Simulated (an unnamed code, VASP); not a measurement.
# B32H50N32O25 in two plane-wave programs

Aim: how closely do two programs agree when they are given the same cell, functional and k mesh? The cell is taken from a series of runs on this material, whose earlier steps may have relaxed, scaled, displaced or heated it; both programs get it as it stands.

Program: the unnamed code. Level of theory: plane waves, with VASP 6.6.1 beside it; PBEsol. Results are calculated unless marked as measured.

## (1) The starting structure

The cell holds 139 atoms: 32 B, 32 N, 25 O and 50 H. Its edges and angles: a = 10.000 Å, b = 8.660 Å, c = 15.412 Å, α = 90.0°, β = 90.0°, γ = 90.0°. It derives from BN (2 layer(s) of h-BN, 4 x 2 rectangular cells, a = 2.5 A). The structure's axis is c.

## (2) the unnamed code: single point, PBEsol

The unnamed code runs on its default PAW (the set named soft_2) files.

With cell and atoms fixed, the geometry can't cause a difference; cores, projectors, grids and the points listed under the comparison can.

input.yaml reads:

```yaml
crystal:
  lattice:
    - [10.0, 0.0, 0.0]
    - [0.0, 8.66025, 0.0]
    - [0.0, 0.0, 15.41159]
  atoms:
    - { symbol: B, position: [0.0, 0.0, 0.0] }
    - { symbol: "N", position: [0.125, 0.08333, 0.0] }
    - { symbol: B, position: [0.125, 0.25, 0.0] }
    - { symbol: "N", position: [0.0, 0.33334, 0.0] }
    - { symbol: B, position: [0.0, 0.5, 0.0] }
    - { symbol: "N", position: [0.125, 0.58333, 0.0] }
    - { symbol: B, position: [0.125, 0.75, 0.0] }
    - { symbol: "N", position: [0.0, 0.83334, 0.0] }
    - { symbol: B, position: [0.25, 0.0, 0.0] }
    - { symbol: "N", position: [0.375, 0.08333, 0.0] }
    - { symbol: B, position: [0.375, 0.25, 0.0] }
    - { symbol: "N", position: [0.25, 0.33334, 0.0] }
    - { symbol: B, position: [0.25, 0.5, 0.0] }
    - { symbol: "N", position: [0.375, 0.58333, 0.0] }
    - { symbol: B, position: [0.375, 0.75, 0.0] }
    - { symbol: "N", position: [0.25, 0.83334, 0.0] }
    - { symbol: B, position: [0.5, 0.0, 0.0] }
    - { symbol: "N", position: [0.625, 0.08333, 0.0] }
    - { symbol: B, position: [0.625, 0.25, 0.0] }
    - { symbol: "N", position: [0.5, 0.33334, 0.0] }
    - { symbol: B, position: [0.5, 0.5, 0.0] }
    - { symbol: "N", position: [0.625, 0.58333, 0.0] }
    - { symbol: B, position: [0.625, 0.75, 0.0] }
    - { symbol: "N", position: [0.5, 0.83334, 0.0] }
    - { symbol: B, position: [0.75, 0.0, 0.0] }
    - { symbol: "N", position: [0.875, 0.08333, 0.0] }
    - { symbol: B, position: [0.875, 0.25, 0.0] }
    - { symbol: "N", position: [0.75, 0.33334, 0.0] }
    - { symbol: B, position: [0.75, 0.5, 0.0] }
    - { symbol: "N", position: [0.875, 0.58333, 0.0] }
    - { symbol: B, position: [0.875, 0.75, 0.0] }
    - { symbol: "N", position: [0.75, 0.83334, 0.0] }
    - { symbol: B, position: [0.0, 0.16667, 0.21737] }
    - { symbol: "N", position: [0.125, 0.25, 0.21737] }
    - { symbol: B, position: [0.125, 0.41666, 0.21737] }
    - { symbol: "N", position: [0.0, 0.5, 0.21737] }
    - { symbol: B, position: [0.0, 0.66667, 0.21737] }
    - { symbol: "N", position: [0.125, 0.75, 0.21737] }
    - { symbol: B, position: [0.125, 0.91667, 0.21737] }
    - { symbol: "N", position: [0.0, 0.0, 0.21737] }
    - { symbol: B, position: [0.25, 0.16667, 0.21737] }
    - { symbol: "N", position: [0.375, 0.25, 0.21737] }
    - { symbol: B, position: [0.375, 0.41666, 0.21737] }
    - { symbol: "N", position: [0.25, 0.5, 0.21737] }
    - { symbol: B, position: [0.25, 0.66667, 0.21737] }
    - { symbol: "N", position: [0.375, 0.75, 0.21737] }
    - { symbol: B, position: [0.375, 0.91667, 0.21737] }
    - { symbol: "N", position: [0.25, 0.0, 0.21737] }
    - { symbol: B, position: [0.5, 0.16667, 0.21737] }
    - { symbol: "N", position: [0.625, 0.25, 0.21737] }
    - { symbol: B, position: [0.625, 0.41666, 0.21737] }
    - { symbol: "N", position: [0.5, 0.5, 0.21737] }
    - { symbol: B, position: [0.5, 0.66667, 0.21737] }
    - { symbol: "N", position: [0.625, 0.75, 0.21737] }
    - { symbol: B, position: [0.625, 0.91667, 0.21737] }
    - { symbol: "N", position: [0.5, 0.0, 0.21737] }
    - { symbol: B, position: [0.75, 0.16667, 0.21737] }
    - { symbol: "N", position: [0.875, 0.25, 0.21737] }
    - { symbol: B, position: [0.875, 0.41666, 0.21737] }
    - { symbol: "N", position: [0.75, 0.5, 0.21737] }
    - { symbol: B, position: [0.75, 0.66667, 0.21737] }
    - { symbol: "N", position: [0.875, 0.75, 0.21737] }
    - { symbol: B, position: [0.875, 0.91667, 0.21737] }
    - { symbol: "N", position: [0.75, 0.0, 0.21737] }
    - { symbol: O, position: [0.79583, 0.07359, 0.4098] }
    - { symbol: H, position: [0.82329, 0.18382, 0.40232] }
    - { symbol: H, position: [0.69869, 0.0688, 0.42498] }
    - { symbol: O, position: [0.6358, 0.97014, 0.62442] }
    - { symbol: H, position: [0.6529, 0.90748, 0.57106] }
    - { symbol: H, position: [0.64494, 0.08237, 0.61034] }
    - { symbol: O, position: [0.93723, 0.75798, 0.63581] }
    - { symbol: H, position: [0.94283, 0.82941, 0.58496] }
    - { symbol: H, position: [0.88023, 0.80564, 0.6819] }
    - { symbol: O, position: [0.19425, 0.07974, 0.5599] }
    - { symbol: H, position: [0.14989, 0.12735, 0.61154] }
    - { symbol: H, position: [0.23888, 0.98128, 0.57753] }
    - { symbol: O, position: [0.41774, 0.34286, 0.42429] }
    - { symbol: H, position: [0.43986, 0.45536, 0.42157] }
    - { symbol: H, position: [0.31868, 0.3297, 0.42917] }
    - { symbol: O, position: [0.85739, 0.40794, 0.43217] }
    - { symbol: H, position: [0.86848, 0.39247, 0.49607] }
    - { symbol: H, position: [0.83618, 0.51877, 0.42023] }
    - { symbol: O, position: [0.50191, 0.05517, 0.45232] }
    - { symbol: H, position: [0.45694, 0.15676, 0.44233] }
    - { symbol: H, position: [0.44555, 0.99041, 0.49167] }
    - { symbol: O, position: [0.8689, 0.8501, 0.80662] }
    - { symbol: H, position: [0.77048, 0.8645, 0.81477] }
    - { symbol: H, position: [0.89931, 0.75799, 0.84041] }
    - { symbol: O, position: [0.10148, 0.99117, 0.77488] }
    - { symbol: H, position: [0.10117, 0.89655, 0.73769] }
    - { symbol: H, position: [0.02692, 0.98483, 0.81797] }
    - { symbol: O, position: [0.65433, 0.28954, 0.60977] }
    - { symbol: H, position: [0.73954, 0.3498, 0.60725] }
    - { symbol: H, position: [0.58642, 0.33868, 0.57097] }
    - { symbol: O, position: [0.09366, 0.60293, 0.75827] }
    - { symbol: H, position: [0.01043, 0.55419, 0.7816] }
    - { symbol: H, position: [0.07431, 0.65067, 0.70054] }
    - { symbol: O, position: [0.83574, 0.47153, 0.80736] }
    - { symbol: H, position: [0.73799, 0.47697, 0.82071] }
    - { symbol: H, position: [0.86543, 0.36128, 0.80797] }
    - { symbol: O, position: [0.11206, 0.28401, 0.69528] }
    - { symbol: H, position: [0.1424, 0.35764, 0.74122] }
    - { symbol: H, position: [0.10623, 0.17761, 0.72021] }
    - { symbol: O, position: [0.13172, 0.59132, 0.52374] }
    - { symbol: H, position: [0.10981, 0.48007, 0.51372] }
    - { symbol: H, position: [0.06435, 0.65757, 0.49352] }
    - { symbol: O, position: [0.98091, 0.88125, 0.48708] }
    - { symbol: H, position: [0.0527, 0.95836, 0.49983] }
    - { symbol: H, position: [0.90937, 0.93108, 0.45143] }
    - { symbol: O, position: [0.6007, 0.87663, 0.79606] }
    - { symbol: H, position: [0.5209, 0.80776, 0.80166] }
    - { symbol: H, position: [0.60604, 0.91729, 0.73542] }
    - { symbol: O, position: [0.80195, 0.14648, 0.78056] }
    - { symbol: H, position: [0.84414, 0.04244, 0.78706] }
    - { symbol: H, position: [0.72567, 0.13968, 0.73877] }
    - { symbol: O, position: [0.51027, 0.42214, 0.77079] }
    - { symbol: H, position: [0.46688, 0.31913, 0.77894] }
    - { symbol: H, position: [0.57802, 0.41532, 0.72322] }
    - { symbol: O, position: [0.61923, 0.60403, 0.49026] }
    - { symbol: H, position: [0.52562, 0.64435, 0.48759] }
    - { symbol: H, position: [0.63842, 0.54203, 0.43696] }
    - { symbol: O, position: [0.89734, 0.41797, 0.59985] }
    - { symbol: H, position: [0.89072, 0.52901, 0.61713] }
    - { symbol: H, position: [0.96615, 0.36535, 0.63649] }
    - { symbol: O, position: [0.38975, 0.12324, 0.77309] }
    - { symbol: H, position: [0.46486, 0.05023, 0.78542] }
    - { symbol: H, position: [0.30339, 0.06505, 0.77199] }
    - { symbol: O, position: [0.27146, 0.81402, 0.62955] }
    - { symbol: H, position: [0.33198, 0.78279, 0.67813] }
    - { symbol: H, position: [0.22538, 0.72061, 0.60587] }
    - { symbol: O, position: [0.35711, 0.64249, 0.43588] }
    - { symbol: H, position: [0.2694, 0.62593, 0.46563] }
    - { symbol: H, position: [0.34353, 0.70888, 0.38353] }
    - { symbol: O, position: [0.15223, 0.32125, 0.44956] }
    - { symbol: H, position: [0.06846, 0.32129, 0.41412] }
    - { symbol: H, position: [0.15276, 0.229, 0.48859] }
    - { symbol: O, position: [0.37352, 0.67977, 0.78135] }
    - { symbol: H, position: [0.27478, 0.66416, 0.776] }
    - { symbol: H, position: [0.42055, 0.57978, 0.77031] }
kpoints:
  mp_grid: { grid: [1, 1, 1] }
hamiltonian:
  xc: pbesol
scf:
  occupations: { method: fermi_dirac, width: 0.025 }
output:
  forces: true
  stress: true
  populations: intrinsic
  dos:
    method: { smearing: { sigma: 0.1 } }
    de: 0.1
    projected:
      site_lists:
        B: [B]
        H: [H]
        "N": ["N"]
        O: [O]
        solid: [0, 1, 2, 3, 4, 5, 6, 7, 8, 9, 10, 11, 12, 13, 14, 15, 16, 17, 18, 19, 20, 21, 22, 23, 24, 25, 26, 27, 28, 29, 30, 31, 32, 33, 34, 35, 36, 37, 38, 39, 40, 41, 42, 43, 44, 45, 46, 47, 48, 49, 50, 51, 52, 53, 54, 55, 56, 57, 58, 59, 60, 61, 62, 63]
        liquid: [64, 65, 66, 67, 68, 69, 70, 71, 72, 73, 74, 75, 76, 77, 78, 79, 80, 81, 82, 83, 84, 85, 86, 87, 88, 89, 90, 91, 92, 93, 94, 95, 96, 97, 98, 99, 100, 101, 102, 103, 104, 105, 106, 107, 108, 109, 110, 111, 112, 113, 114, 115, 116, 117, 118, 119, 120, 121, 122, 123, 124, 125, 126, 127, 128, 129, 130, 131, 132, 133, 134, 135, 136, 137, 138]
  eigenvalues: true
  write_density: true
  write_potential: true
  volumetric_format: npy
  elf: true
```

Started as:

```console
$ dft run input.yaml --threads 4 --pin off --max-ram 8192MiB --backend cpu --events-out ev --progress --plain --runs-dir out
```

Numbers of over 12 decimals in the logs are rounded to 6 here.

Log:

```text
Engine: dft, x86_64-unknown-linux-gnu
Pseudopotentials: kind: paw
Pseudopotential: B, paw, valence charge 3, recommended cutoff 420 eV (normal), B.paw
Pseudopotential: N, paw, valence charge 5, recommended cutoff 420 eV (normal), N.paw
Pseudopotential: O, paw, valence charge 6, recommended cutoff 420 eV (normal), O.paw
Pseudopotential: H, paw, valence charge 1, recommended cutoff 420 eV (normal), H.paw
Functional definition: PBEsol
  exchange = pbesol_x
  correlation = pbesol_c
Crystal: 139 atoms, lattice volume = 1334.682 Å³
Basis set: ecut = 420 eV, 26135 PW (Γ), exchange–correlation on 144×120×216 points (8 copies of the dense FFT grid, shifted against one another)
Bands: 367, of which v1, the nominal top of the filled ones, is band 228 counted from 1 (227 counted from 0)
Symmetry: 1 space group operations
Space group: P1 (ITA 1), of the structure as read, at distance tolerance 1.1e-4 Å
k-points: 1
Non-local potential: B, projectors of the file, l = 0: 2, l = 1: 2, l = 2: 1
Non-local potential: N, projectors of the file, l = 0: 2, l = 1: 2, l = 2: 1
Non-local potential: O, projectors of the file, l = 0: 2, l = 1: 2, l = 2: 1
Non-local potential: H, projectors of the file, l = 0: 2, l = 1: 1
PAW form: soft (Blöchl's): semilocal exchange-correlation on the pseudo side does not see the compensation charge
PAW frozen core: B, regenerated for the run's functional, and the local potential with it (the file was generated under x = pbe(κ = 0.804, μ = 0.219515), c = pbe(β = 0.066725))
PAW frozen core: N, regenerated for the run's functional, and the local potential with it (the file was generated under x = pbe(κ = 0.804, μ = 0.219515), c = pbe(β = 0.066725))
PAW frozen core: O, regenerated for the run's functional, and the local potential with it (the file was generated under x = pbe(κ = 0.804, μ = 0.219515), c = pbe(β = 0.066725))
PAW one-centre angular grid: B, 110 points (default); XC on 64 Gauss nodes
PAW one-centre angular grid: N, 110 points (default); XC on 64 Gauss nodes
PAW one-centre angular grid: O, 110 points (default); XC on 64 Gauss nodes
PAW one-centre angular grid: H, 110 points (default); XC on 64 Gauss nodes
Initial density: superposition of atomic densities (neutral atoms: chi_scale 0, normalization atom), corrected by the library's trained network
Initial wavefunctions: pseudopotential atomic-orbital guess
Functional: x = pbesol(κ = 0.804, μ = 0.123457), c = pbesol(β = 0.046)
SCF iter   1: F=—  HF=-31893.590109 eV  |F-HF|=—  |Δ(HF+E_count)|=         —  Δρ=6.62e-3  dr2=4.99e-1  ethr=1.77e-3  ⟨swp⟩=6.0  Hψ=1652  notcnv=0  defer=93
preconditioner: auto → Resta (q_TF=auto, 2.281 Å⁻¹)  ε∞=2.7  [insulator: Δε(μ)=3.369 eV  Ē_g=16.536 eV  σ=0.025 eV  W_gap=1.00  n_scr=278 (ndim 8)  ℏωp=21.7 eV  f_vac=0.183  D(μ)=0.00/eV (n_scr^D=0)  ε∞_Penn≈2.7]
SCF iter   2: F=—  HF=-31893.457481 eV  |F-HF|=—  |Δ(HF+E_count)|=   1.33e-1  Δρ=2.11e-3  dr2=5.23e-2  ethr=1.10e-4  ⟨swp⟩=2.0  Hψ=600  notcnv=0  defer=130
SCF iter   3: F=—  HF=-31893.450451 eV  |F-HF|=—  |Δ(HF+E_count)|=   7.03e-3  Δρ=9.34e-4  dr2=1.33e-2  ethr=1.15e-5  ⟨swp⟩=2.0  Hψ=406  notcnv=0  defer=130
SCF iter   4: F=—  HF=-31893.450169 eV  |F-HF|=—  |Δ(HF+E_count)|=   2.81e-4  Δρ=2.35e-4  dr2=9.68e-4  ethr=2.92e-6  ⟨swp⟩=2.0  Hψ=471  notcnv=0  defer=130
SCF iter   5: F=—  HF=-31893.450251 eV  |F-HF|=—  |Δ(HF+E_count)|=   8.19e-5  Δρ=1.27e-4  dr2=2.40e-4  ethr=2.12e-7  ⟨swp⟩=2.0  Hψ=465  notcnv=0  defer=130
SCF iter   6: F=—  HF=-31893.450260 eV  |F-HF|=—  |Δ(HF+E_count)|=   9.10e-6  Δρ=3.82e-5  dr2=2.00e-5  ethr=5.25e-8  ⟨swp⟩=2.0  Hψ=461  notcnv=0  defer=130
SCF iter   7: F=—  HF=-31893.452316 eV  |F-HF|=—  |Δ(HF+E_count)|=   2.06e-3  Δρ=1.80e-5  dr2=3.35e-6  ethr=4.39e-9  ⟨swp⟩=2.0  Hψ=594  notcnv=0  defer=130
SCF iter   8: F=—  HF=-31893.452318 eV  |F-HF|=—  |Δ(HF+E_count)|=   1.32e-6  Δρ=5.82e-6  dr2=4.38e-7  ethr=7.36e-10  ⟨swp⟩=2.0  Hψ=465  notcnv=0  defer=130
SCF iter   9: F=-31893.452318 eV  HF=-31893.452318 eV  |F-HF|=4.03e-8  |Δ(HF+E_count)|=   3.18e-7  Δρ=1.38e-6  dr2=3.09e-8  ethr=2.19e-11  ⟨swp⟩=27.0  Hψ=3733  notcnv=0
SCF 1 converged in 9 iterations: F = -31893.452318 eV  dr2 = 3.09e-8
  greatest PAW one-centre occupation: 0.864 electrons in one spin orbital (limit 2), on the O atom at site 133 (counted from 0), in its partial waves of l = 0
[...]
atom 108  H     -0.49714517    -0.15954171    -0.18708237
  atom 109  H      0.23399943     0.49565706     0.21975453
  atom 110  O     -0.31393710     0.39815565    -0.03589301
  atom 111  H      0.32149305     0.20597927    -0.34192363
  atom 112  H     -0.16261939    -0.67100155    -0.14249549
  atom 113  O     -0.36193969    -0.08536206    -0.45856263
  atom 114  H     -0.58033954     0.86585102    -0.32387793
  atom 115  H      1.14906847    -0.09755757     0.68985043
  atom 116  O      0.69032223     0.00869478    -0.26464018
  atom 117  H      0.20398244     0.22636205    -0.43886423
  atom 118  H     -0.88911402    -0.55272259     0.40549513
  atom 119  O      0.16899651    -0.29026803    -0.42035676
  atom 120  H      0.47911897    -0.47286489    -0.58134562
  atom 121  H     -0.65744179     0.69725793     0.99826085
  atom 122  O     -0.18720035     0.25520374     0.33812077
  atom 123  H      0.40806098    -0.35141488    -0.06906069
  atom 124  H     -0.04789504     0.27667913     0.08916671
  atom 125  O      0.07200040    -0.41583926     0.06847780
  atom 126  H     -0.91247260     0.20297553     0.02853315
  atom 127  H      0.92106513     0.33486781     0.23758345
  atom 128  O     -0.26094949    -0.32610934    -0.03386400
  atom 129  H     -0.21485861    -0.22464766    -0.32379039
  atom 130  H      0.45077798     0.41576806     0.15337886
  atom 131  O      0.38956645     1.02237504    -1.00249064
  atom 132  H     -0.23500632    -0.03524798     0.01517332
  atom 133  H      0.05096725    -0.66605398     0.99528129
  atom 134  O     -0.97292698    -0.32674942    -0.09760833
  atom 135  H      0.70059868    -0.10037140     0.56506064
  atom 136  H      0.07954819    -0.07157520    -0.32454792
  atom 137  O     -0.53163033     0.71318354    -0.42545492
  atom 138  H      0.62653700    -0.30995384     0.44451138
  atom 139  H     -0.15993273    -0.35907783     0.11541790
  max |Σ_I F_I| component: 2.41e-4 eV/Å
--- Stress (GPa, compression-positive) ---
       -0.908086       0.089165      -0.138166
        0.089165      -0.629505       0.134960
       -0.138166       0.134960      -0.799992
  P = ⅓ Tr σ = -0.7792 GPa (-7.792 kbar)
--- Band table (eV) ---
  k-point 0: bands = [... 224 lower, 0.8026, 0.8165, 1.0179, 1.0353, 4.6780, 5.5202, 5.5359, 5.5567, ... 135 higher]
--- intrinsic populations: 139 sites ---
  site symbol       q [e]
     0      B      2.6515
     1      N      5.3724
     2      B      2.6357
     3      N      5.3732
     4      B      2.6381
     5      N      5.3724
     6      B      2.6362
     7      N      5.3714
     8      B      2.6298
     9      N      5.3700
    10      B      2.6267
    11      N      5.3744
    12      B      2.6299
    13      N      5.3701
    14      B      2.6281
    15      N      5.3719
    16      B      2.6292
    17      N      5.3685
    18      B      2.6283
    19      N      5.3714
    20      B      2.6284
    21      N      5.3718
    22      B      2.6360
    23      N      5.3704
[...]
131      H      0.6288
   132      H      0.6099
   133      O      6.7111
   134      H      0.6081
   135      H      0.6186
   136      O      6.7769
   137      H      0.6213
   138      H      0.6242
  spilling = -0.000000 (of n_electrons = 456.000000)
```

Wall time 12 s (4 threads of AMD EPYC 9R14 (Zen 4), shared host); peak memory 1.8 GiB.

[end of part 1 of 2]

[Lines on the potential files, build, host, timing and source positions are cut from VASP's logs without a mark.]

[Logs are printed without paths, hosts, clocks, repeated set-up lines and the standing remarks that a program may print on its own settings, such as how far it seeks lower states.]

[Hosts, paths, dates, database ids (printed as entryN), source tags and the programs' standing remarks are cut or masked in the printed files.]

[VASP runs that did not converge can be left out without a line of their own.]
